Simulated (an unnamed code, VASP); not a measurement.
# MnTeSe (1T-MnSeTe monolayer) in two plane-wave programs

Aim: how closely do two programs agree when they are given the same cell, functional and k mesh? Of the first pair: The structure shown is the start of the unnamed-code relaxation below; VASP solves that cell, so the two are compared at the walk's first step.

Program: the unnamed code. Level of theory: plane waves, with VASP 6.6.1 beside it; LDA, DFT+U. Results are calculated unless marked as measured.

### Step 1. The structure

The cell holds 3 atoms: 1 Te, 1 Mn and 1 Se. Cell: a = 3.637 Å, b = 3.637 Å, c = 29.641 Å, α = 90.0°, β = 90.0°, γ = 120.0°. Vacuum lies along c. The height across the vacuum is the one that the program set for its solve, not the one typed.

### Step 2. The unnamed code: relaxation, LDA, DFT+U

The unnamed code runs on its default PAW (the set named soft_2) files.

The two programs are compared at the cell with which this relaxation starts, whose forces are those of its first step.

input.yaml reads:

```yaml
crystal:
  lattice:
    - [3.6372765, 0.0, 0.0]
    - [-1.81863825, 3.1499738496, 0.0]
    - [0.0, 0.0, 20.9202573307]
  atoms:
    - { symbol: Te, position: [0.6666666667, 0.3333333333, 0.4302050332] }
    - { symbol: Mn, position: [0.0, 0.0, 0.5075456028], spin: 4.0 }
    - { symbol: Se, position: [0.3333333333, 0.6666666667, 0.5697949668] }
  periodic: [true, true, false]
magnetization:
  spin_polarized: true
kpoints:
  mp_grid: { grid: [12, 12, 1] }
hamiltonian:
  xc: lda
  hubbard: { sites: [{ species: Mn, l: d, u_eff: 2.0 }] }
scf:
  occupations: { method: fermi_dirac, width: 0.05 }
  convergence: { dr2_threshold: 1.0e-09 }
relax:
  f_tol: 0.004
  max_steps: 90
  cell: {}
output:
  write_potential: true
  write_density: true
  volumetric_format: npy
```

Started as:

```bash
dft run input.yaml --threads 4 --pin off --max-ram 6144MiB --backend cpu --events-out ev --progress --plain --runs-dir out
```

Numbers of over 12 decimals in the logs are rounded to 6 here.

The log of the run:

```text
Warning: crystal.periodic: the lattice vector that does not repeat stood 0.000° off the slab's normal, 20.920 Å along it as the deck builds it. The run solves the slab on a vector along the normal, 29.641 Å long, with every atom where it was (on the deck's vector they left 18.00 Å outside them, and the widest stretch free of ions among them is 1.62 Å). A fractional position that the run reports is one of the run's ce [...]
Warning: relax.cell: scf.convergence.dr2_threshold = 1e-9 eV is looser than the 1.79712765607e-10 eV advised for a relaxation that steers and ends on the stress (1e-10 eV for each atom of the cell: 3, times the square of relax.cell.stress_2d_tol = 0.05 N/m over 12.9 Å (the atoms' height at the walk's start and 5 Å past either face), 3.870e-2 GPa, over a crystal's default 0.05). What an SCF threshold leaves in a stress goes as its square root, and in the free energy as the threshold itself, and one threshold admits the most on a small cell: [figures from the program's tests cut] Set scf.convergence.dr2_threshold to 1.79712765607e-10 eV or tighter. [rest of the remark cut]
crystal.periodic: the lattice vector that does not repeat stood 0.000° off the slab's normal, 20.920 Å along it as the deck builds it. The run solves the slab on a vector along the normal, 29.641 Å long, with every atom where it was (on the deck's vector they left 18.00 Å outside them, and the widest stretch free of ions among them is 1.62 Å). A fractional position that the run reports is one of the run's cell, which [...]
Te: projections on atomic orbitals take those of the free atom [Kr] 4d10 5s2 5p4, of charge +0.00 (hamiltonian.pseudopotentials.projection_atoms); the dataset's partial waves leave at most 7.8e-6 of an orbital's norm unspanned inside its sphere
Mn: projections on atomic orbitals take those of the free atom [Ne] 3s2 3p6 3d5 4s2, of charge +0.00 (hamiltonian.pseudopotentials.projection_atoms); the dataset's partial waves leave at most 9.0e-7 of an orbital's norm unspanned inside its sphere
Se: projections on atomic orbitals take those of the free atom [Ar] 3d10 4s2 4p4, of charge +0.00 (hamiltonian.pseudopotentials.projection_atoms); the dataset's partial waves leave at most 2.3e-6 of an orbital's norm unspanned inside its sphere
Engine: dft, aarch64-unknown-linux-gnu
Pseudopotentials: kind: paw
[...]
SCF iter   8: F=—  HF=-16050.947431 eV  |F-HF|=—  |Δ(HF+E_count)|=   2.80e-3  Δρ=6.89e-4 (↑6.89e-4 ↓6.89e-4)  dr2=2.15e-5  dr2_m=1.40e-3  M=3.134 μB ∫|m|=3.998 μB  β_m=0.30  ethr=1.13e-6  ⟨swp⟩=2.7  Hψ=1997  notcnv=0  defer=80
SCF iter   9: F=—  HF=-16050.949243 eV  |F-HF|=—  |Δ(HF+E_count)|=   1.81e-3  Δρ=6.62e-4 (↑6.62e-4 ↓6.58e-4)  dr2=5.93e-6  dr2_m=1.29e-3  M=3.131 μB ∫|m|=3.987 μB  β_m=0.30  ethr=4.57e-8  ⟨swp⟩=3.3  Hψ=2420  notcnv=0  defer=80
SCF iter  10: F=—  HF=-16050.950407 eV  |F-HF|=—  |Δ(HF+E_count)|=   1.16e-3  Δρ=6.13e-4 (↑6.13e-4 ↓6.05e-4)  dr2=2.20e-6  dr2_m=1.10e-3  M=3.130 μB ∫|m|=3.978 μB  β_m=0.30  ethr=1.26e-8  ⟨swp⟩=3.3  Hψ=2406  notcnv=0  defer=81
SCF iter  11: F=—  HF=-16050.951163 eV  |F-HF|=—  |Δ(HF+E_count)|=   7.56e-4  Δρ=5.51e-4 (↑5.47e-4 ↓5.51e-4)  dr2=1.11e-6  dr2_m=8.93e-4  M=3.128 μB ∫|m|=3.970 μB  β_m=0.30  ethr=4.69e-9  ⟨swp⟩=3.8  Hψ=2566  notcnv=0  defer=81
SCF iter  12: F=—  HF=-16050.951659 eV  |F-HF|=—  |Δ(HF+E_count)|=   4.96e-4  Δρ=4.94e-4 (↑4.87e-4 ↓4.94e-4)  dr2=1.48e-6  dr2_m=7.12e-4  M=3.127 μB ∫|m|=3.963 μB  β_m=0.30  ethr=2.35e-9  ⟨swp⟩=4.0  Hψ=2575  notcnv=0  defer=81
SCF iter  13: F=—  HF=-16050.951988 eV  |F-HF|=—  |Δ(HF+E_count)|=   3.29e-4  Δρ=4.32e-4 (↑4.32e-4 ↓4.27e-4)  dr2=7.17e-7  dr2_m=5.47e-4  M=3.126 μB ∫|m|=3.957 μB  β_m=0.30  ethr=2.35e-9  ⟨swp⟩=3.9  Hψ=2468  notcnv=0  defer=81
SCF iter  14: F=—  HF=-16050.952207 eV  |F-HF|=—  |Δ(HF+E_count)|=   2.19e-4  Δρ=3.84e-4 (↑3.71e-4 ↓3.84e-4)  dr2=2.98e-6  dr2_m=4.21e-4  M=3.126 μB ∫|m|=3.952 μB  β_m=0.30  ethr=1.53e-9  ⟨swp⟩=3.8  Hψ=2479  notcnv=0  defer=81
SCF iter  15: F=—  HF=-16050.952356 eV  |F-HF|=—  |Δ(HF+E_count)|=   1.48e-4  Δρ=3.28e-4 (↑3.23e-4 ↓3.28e-4)  dr2=7.17e-7  dr2_m=3.14e-4  M=3.125 μB ∫|m|=3.948 μB  β_m=0.30  ethr=1.53e-9  ⟨swp⟩=3.5  Hψ=2451  notcnv=0  defer=81
Mixer restart at iter 15: flushing history
spin-set hold released at iteration 15 (site moments' squared step at or under half its running peak, from the soft ceiling on): the magnetisation degrees of freedom join the quasi-Newton model from the next iteration; the mixer history was flushed
SCF iter  16: F=—  HF=-16050.952456 eV  |F-HF|=—  |Δ(HF+E_count)|=   1.00e-4  Δρ=2.85e-4 (↑2.85e-4 ↓2.77e-4)  dr2=4.44e-7  dr2_m=2.34e-4  M=3.125 μB ∫|m|=3.944 μB  β_m=0.41  ethr=1.53e-9  ⟨swp⟩=3.0  Hψ=2395  notcnv=0  defer=81
[...]
SCF iter  18: F=—  HF=-16050.952676 eV  |F-HF|=—  |Δ(HF+E_count)|=   3.89e-6  Δρ=4.44e-5 (↑4.44e-5 ↓1.86e-5)  dr2=3.89e-5  dr2_m=2.32e-6  M=3.123 μB ∫|m|=3.925 μB  β_m=0.48  ethr=9.44e-10  ⟨swp⟩=4.8  Hψ=3054  notcnv=0  defer=82
SCF iter  19: F=—  HF=-16050.952695 eV  |F-HF|=—  |Δ(HF+E_count)|=   1.89e-5  Δρ=8.55e-5 (↑8.55e-5 ↓5.54e-5)  dr2=2.69e-4  dr2_m=7.69e-7  M=3.123 μB ∫|m|=3.926 μB  β_m=0.30  ethr=9.44e-10  ⟨swp⟩=4.1  Hψ=2721  notcnv=0  defer=82  recentre
SCF iter  20: F=—  HF=-16050.952676 eV  |F-HF|=—  |Δ(HF+E_count)|=   1.96e-5  Δρ=2.41e-5 (↑2.41e-5 ↓1.48e-5)  dr2=1.20e-5  dr2_m=9.62e-7  M=3.123 μB ∫|m|=3.925 μB  β_m=0.57  ethr=9.44e-10  ⟨swp⟩=4.1  Hψ=2695  notcnv=0  defer=82
SCF iter  21: F=—  HF=-16050.952676 eV  |F-HF|=—  |Δ(HF+E_count)|=   4.12e-7  Δρ=5.36e-6 (↑5.36e-6 ↓4.10e-6)  dr2=6.22e-7  dr2_m=5.06e-8  M=3.123 μB ∫|m|=3.925 μB  β_m=0.48  ethr=9.44e-10  ⟨swp⟩=3.0  Hψ=2179  notcnv=0  defer=82
SCF iter  22: F=—  HF=-16050.952676 eV  |F-HF|=—  |Δ(HF+E_count)|=   1.79e-9  Δρ=1.61e-6 (↑1.52e-6 ↓1.61e-6)  dr2=6.05e-9  dr2_m=6.41e-9  M=3.123 μB ∫|m|=3.925 μB  β_m=0.58  ethr=9.44e-10  ⟨swp⟩=2.8  Hψ=1660  notcnv=0  defer=82
iter 23 did not close the SCF: its close was put off for the exchange–correlation potential of the local minority spin (scf_convergence_deferred on its scf_iter line)
SCF iter  23: F=-16050.952676 eV  HF=-16050.952676 eV  |F-HF|=5.06e-10  |Δ(HF+E_count)|=   6.25e-9  Δρ=6.09e-7 (↑4.25e-7 ↓6.09e-7)  dr2=7.05e-10  dr2_m=6.43e-10  M=3.123 μB ∫|m|=3.925 μB  β_m=0.79  ethr=2.13e-12  ⟨swp⟩=2.6  Hψ=4252  notcnv=0
iter 24 met the thresholds in force, and the SCF goes on: an eigenvalue changes by 1.56 meV, over its tolerance of 1.00 meV (output.eigenvalues, Limitations)
SCF iter  24: F=-16050.952676 eV  HF=-16050.952676 eV  |F-HF|=4.29e-10  |Δ(HF+E_count)|=   3.53e-8  Δρ=1.65e-7 (↑1.65e-7 ↓1.65e-7)  dr2=5.42e-10  dr2_m=1.84e-11  M=3.123 μB ∫|m|=3.925 μB  β_m=0.65  ethr=1.50e-12  ⟨swp⟩=1.6  Hψ=3888  notcnv=0
SCF iter  25: F=-16050.952676 eV  HF=-16050.952676 eV  |F-HF|=1.07e-10  |Δ(HF+E_count)|=  7.64e-11  Δρ=3.40e-8 (↑2.34e-8 ↓3.40e-8)  dr2=1.24e-11  dr2_m=1.19e-12  M=3.123 μB ∫|m|=3.925 μB  ethr=1.15e-12  ⟨swp⟩=1.9  Hψ=3456  notcnv=0
SCF 1 converged in 25 iterations: F = -16050.952676 eV  dr2 = 1.24e-11
a single-point calculation of the run's input, under the relaxation's own `scf.mixing.negative_modes` where the relaxation goes by `scf.lower_state_search: light` itself or types `scf.max_iter`, was made at the relaxed geometry, from the atoms, in 25 SCF iterations in all. It converged +0.0 meV from the relaxation's final energy, with moments (-0.15, 3.26, -0.10 Bohr magnetons, atom by atom), which does not count as lower, and the relaxation's result stands. No further magnetic order was relaxed to its end, and one can end lower (see `relax.adjacent_minimum`).
SCF converged after 7 iterations
Magnetization: 3.1228 μB (25.0614 up, 21.9386 down)
Absolute magnetization: 3.9194 μB (∫|ρ↑−ρ↓|, with the PAW one-centre terms)
Spin contamination: 0.3198 ħ² per cell (⟨S²⟩ above its minimum at these occupations)
Per-site moments (μB) at R_I (Å): [(-0.149239, 1.096363), (3.263606, 1.007979), (-0.104199, 1.007979)]
Free energy (F): -16050.952676 eV
Harris-Foulkes:  -16050.952676 eV  (|F-HF|=9.82e-11)
Internal energy: -16050.942436 eV  (E = F + TS)
E sigma→0 (E₀):  -16050.947556 eV
Entropy (-TS):   -0.010240 eV (-3.413 meV/atom)
Fermi energy:    -5.095808 eV
--- Per-component energies (eV) ---
  E_band       = -1629.607301
  E_kinetic    = 605.135950
  E_local      = -113322.060091  (includes V_loc(G=0)·N_el)
  E_nonlocal   = -643.859353
  E_hartree    = 56276.651353
  E_xc         = -339.988430
  E_vxc        = -348.181912  (∫ρ·V_xc dr)
  E_hubbard    = 1.111162  (on-site DFT+U / exact-exchange correction)
  E_vhub       = -3.379756  (the Hubbard potential's part of the band-sum identity)
  E_paw        = -7581.525879  (= ΣΔE_a)
  E_vpaw       = -470.563086  (= ΣTr[D̂ρ^β])
  E_aug_tail   = -0.000807  (compensation charges beyond the density's cutoff)
  E_ewald      = 48950.313683
  E_core_change = 3.279977  (= ΣΔE_core)
  E_smearing   = -0.010240  (= −TS)
  E_closure    = -0.000000  (closes the sum)
  Σ components = -16050.952676   (vs F -16050.952676, Δ=0.00e0)
--- Forces (eV/Å), atoms counted from 1 ---
  atom   1  Te     0.00000000     0.00000000    -0.00033706
  atom   2  Mn     0.00000000    -0.00000000    -0.00000676
  atom   3  Se     0.00000000     0.00000000     0.00007299
  max |Σ_I F_I| component: 2.71e-4 eV/Å
--- 2D stress c σ (N/m, compression-positive) ---
       -0.004705      -0.000000      -0.000000
       -0.000000      -0.004705      -0.000000
       -0.000000      -0.000000      -0.000000
  P = ½ c Tr σ = -0.0047 N/m
--- Band table (eV; the first three rows and the last of 38) ---
  k-point 0 ↑: bands = ["-85.8641", "-54.9803", "-54.9803", "-54.9388", "-52.8710", "-52.8710", "-52.8429", "-52.8429", "-52.8311", "-41.9102", "-41.9102", "-41.8656", "-41.8656", "-41.8559", "-19.1180", "-17.4704", "-10.7576", "-9.6022", "-9.6022", "-8.7251", "-8.7251", "-8.1427", "-6.4363", "-4.4228", "-4.4228", "-2.8674", "-2.8674", "-1.2032", "-0.2802", "0.1375", "0.4427"]
  k-point 1 ↑: bands = ["-85.8640", "-54.9810", "-54.9805", "-54.9388", "-52.8710", "-52.8710", "-52.8429", "-52.8428", "-52.8311", "-41.9102", "-41.9089", "-41.8660", "-41.8657", "-41.8552", "-19.0458", "-17.4073", "-10.6768", "-9.6937", "-9.5608", "-8.7741", "-8.7572", "-8.1171", "-6.3514", "-4.9000", "-4.5452", "-3.5016", "-2.9900", "-1.0359", "-0.1314", "0.3044", "0.7896"]
  k-point 2 ↑: bands = ["-85.8639", "-54.9828", "-54.9810", "-54.9388", "-52.8711", "-52.8708", "-52.8430", "-52.8427", "-52.8310", "-41.9102", "-41.9055", "-41.8672", "-41.8659", "-41.8532", "-18.8410", "-17.2216", "-10.4520", "-9.9074", "-9.4480", "-8.9253", "-8.8345", "-8.1202", "-6.2892", "-5.7473", "-4.8979", "-4.6170", "-3.2371", "-0.6693", "0.1695", "0.6385", "1.0150"]
  k-point 18 ↓: bands = ["-82.3311", "-52.8999", "-52.8986", "-52.8683", "-52.8661", "-52.8499", "-51.5492", "-51.5315", "-51.5256", "-41.9356", "-41.9354", "-41.9098", "-41.9096", "-41.8870", "-17.7083", "-15.7904", "-9.8854", "-9.5191", "-9.4013", "-8.4273", "-7.3281", "-7.2957", "-3.7964", "-3.6863", "-3.6147", "-3.1647", "-2.6362", "-0.0752", "1.3151", "1.8982", "2.9357"]
  the weakly bound empty levels are not read free of the cell's end (hubbard_term)
--- Relaxed structure (6 steps of the walk, 6 accepted, 1 SCFs on fresh bases) ---
  F+E_penalty+E_count = -16050.95267613 eV   max|allowed force component| = 2.468e-4 eV/Å   (the final SCF, on the basis selected at the relaxed cell)
  cell:  # Å, volume = 322.8026 Å³
    - [3.546177, 0, 0]
    - [-1.773088, 3.071079, 0]
    - [0, 0, 29.640515]
  atoms:
    - { symbol: Te, position: [0.666667, 0.333333, 0.301555] }
    - { symbol: Mn, position: [4.59721439879294e-19, 0, 0.358734] }
    - { symbol: Se, position: [0.333333, 0.666667, 0.403737] }
```

Elapsed: 2.1 min, on 4 threads of Arm Neoverse V1, shared host; peak memory 0.95 GiB.

(Continued in part 2 of 2.)

[Lines on the potential files, build, host, timing and source positions are cut from VASP's logs without a mark.]

[Logs are printed without paths, hosts, clocks, repeated set-up lines and the standing remarks that a program may print on its own settings, such as how far it seeks lower states.]

[Hosts, paths, dates, database ids (printed as entryN), source tags and the programs' standing remarks are cut or masked in the printed files.]

[VASP runs that did not converge can be left out without a line of their own.]
